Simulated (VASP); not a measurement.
Method: PBE GGA, VASP's PBE PAW potentials (set 64) (plane waves; VASP).

Input for VASP

KPOINTS:
```
Automatic mesh
0
Gamma
6 6 6
0 0 0
```

POSCAR:
```
TlCl
1
    3.8348638268     0.0000000000     0.0000000000
    0.0000000000     3.8348638268     0.0000000000
    0.0000000000     0.0000000000     3.8348638268
Tl Cl
1 1
Direct
  0.0000000000   0.0000000000   0.0000000000
  0.5000000000   0.5000000000   0.5000000000
```

INCAR:
```
# general
SYSTEM   =  TlCl
PREC     =  Accurate
ENCUT    =  480
LREAL    =  .FALSE.
LASPH    =  .TRUE.

# electronic loop
EDIFF    =  1E-7
NELM     =  100
ALGO     =  Normal
LMAXMIX  =  4

# smearing
ISMEAR   =  0
SIGMA    =  0.05

# functional
GGA      =  PE

# ions
ISIF     =  2

# output
LWAVE    =  .FALSE.
LCHARG   =  .FALSE.
```

POTCAR, in this order: Tl_d Cl (PBE.64 set). Program: vasp_std.

The run wrote:

OUTCAR:
```
 ion  position               nearest neighbor table
   1  0.000  0.000  0.000-   2 3.32   2 3.32   2 3.32   2 3.32   2 3.32   2 3.32   2 3.32   2 3.32
  LATTYP: Found a simple cubic cell.
 ALAT       =     3.8348638268
 Subroutine PRICEL returns:
 Original cell was already a primitive cell.
 Subroutine GETGRP returns: Found 48 space group operations
The static configuration has the point symmetry O_h .
The dynamic configuration has the point symmetry O_h .
 Subroutine INISYM returns: Found 48 space group operations
 Subroutine IBZKPT returns following result:
 Found     20 irreducible k-points:

 Following reciprocal coordinates:
            Coordinates               Weight
  0.000000  0.000000  0.000000      1.000000
  0.166667  0.000000  0.000000      6.000000
  0.333333  0.000000  0.000000      6.000000
  0.500000  0.000000  0.000000      3.000000
  0.166667  0.166667  0.000000     12.000000
  0.333333  0.166667  0.000000     24.000000
  0.500000  0.166667  0.000000     12.000000
  0.333333  0.333333  0.000000     12.000000
  0.500000  0.333333  0.000000     12.000000
  0.500000  0.500000  0.000000      3.000000
  0.166667  0.166667  0.166667      8.000000
  0.333333  0.166667  0.166667     24.000000
  0.500000  0.166667  0.166667     12.000000
  0.333333  0.333333  0.166667     24.000000
  0.500000  0.333333  0.166667     24.000000
  0.500000  0.500000  0.166667      6.000000
  0.333333  0.333333  0.333333      8.000000
  0.500000  0.333333  0.333333     12.000000
  0.500000  0.500000  0.333333      6.000000
  0.500000  0.500000  0.500000      1.000000
   k-points           NKPTS =     20   k-points in BZ     NKDIM =     20   number of bands    NBANDS=     14
   number of dos      NEDOS =    301   number of ions     NIONS =      2
   total plane-waves  NPLWV =  21952
   dimension x,y,z NGX =    28 NGY =   28 NGZ =   28
   dimension x,y,z NGXF=    56 NGYF=   56 NGZF=   56
...
```

**OSZICAR**
```
       N       E                     dE             d eps       ncg     rms          rms(c)
DAV:   1     0.951543939667E+02    0.95154E+02   -0.98666E+03   592   0.119E+03
DAV:   2    -0.259733413524E+01   -0.97752E+02   -0.95412E+02   698   0.247E+02
DAV:   3    -0.638448484067E+01   -0.37872E+01   -0.37788E+01   644   0.446E+01
DAV:   4    -0.641343320513E+01   -0.28948E-01   -0.28947E-01   668   0.459E+00
DAV:   5    -0.641383820174E+01   -0.40500E-03   -0.40500E-03   674   0.520E-01    0.324E+00
DAV:   6    -0.603239724132E+01    0.38144E+00   -0.75944E-01   632   0.515E+00    0.212E+00
DAV:   7    -0.600551934931E+01    0.26878E-01   -0.15043E-01   590   0.204E+00    0.128E+00
DAV:   8    -0.600475245580E+01    0.76689E-03   -0.21497E-02   596   0.115E+00    0.209E-01
DAV:   9    -0.600432768179E+01    0.42477E-03   -0.21067E-03   670   0.272E-01    0.100E-01
DAV:  10    -0.600452601692E+01   -0.19834E-03   -0.51334E-04   584   0.136E-01    0.308E-02
DAV:  11    -0.600452043812E+01    0.55788E-05   -0.27275E-05   650   0.412E-02    0.927E-03
DAV:  12    -0.600452073790E+01   -0.29978E-06   -0.32688E-06   596   0.143E-02    0.271E-03
DAV:  13    -0.600452093848E+01   -0.20058E-06   -0.44287E-07   584   0.416E-03    0.160E-03
DAV:  14    -0.600452084542E+01    0.93062E-07   -0.62438E-08   370   0.184E-03
   1 F= -.60045208E+01 E0= -.60045208E+01  d E =-.757506E-12
```

File OUTCAR:
```
------------------------ aborting loop because EDIFF is reached ----------------------------------------
  FORCE on cell =-STRESS in cart. coord.  units (eV):
  Direction    XX          YY          ZZ          XY          YZ          ZX
  --------------------------------------------------------------------------------------
  Total        0.4220560      0.4220560      0.4220560     -0.0000000     -0.0000000     -0.0000000
  in kB       11.9903216     11.9903216     11.9903216     -0.0000000     -0.0000000     -0.0000000
  external PRESSURE =      11.9903216 kB  Pullay stress =       0.0000000 kB
  volume of cell :       56.40
      direct lattice vectors                 reciprocal lattice vectors
     3.834863827  0.000000000  0.000000000     0.260765452  0.000000000  0.000000000
     0.000000000  3.834863827  0.000000000     0.000000000  0.260765452  0.000000000
     0.000000000  0.000000000  3.834863827     0.000000000  0.000000000  0.260765452
  FREE ENERGIE OF THE ION-ELECTRON SYSTEM (eV)
  ---------------------------------------------------
  free  energy   TOTEN  =        -6.0045208454 eV

  energy  without entropy=       -6.0045208454  energy(sigma->0) =       -6.00452085
```
(Selected blocks of OUTCAR.)

The compound is TlCl in the CsCl type structure. This cell was strained or had an atom moved on purpose.
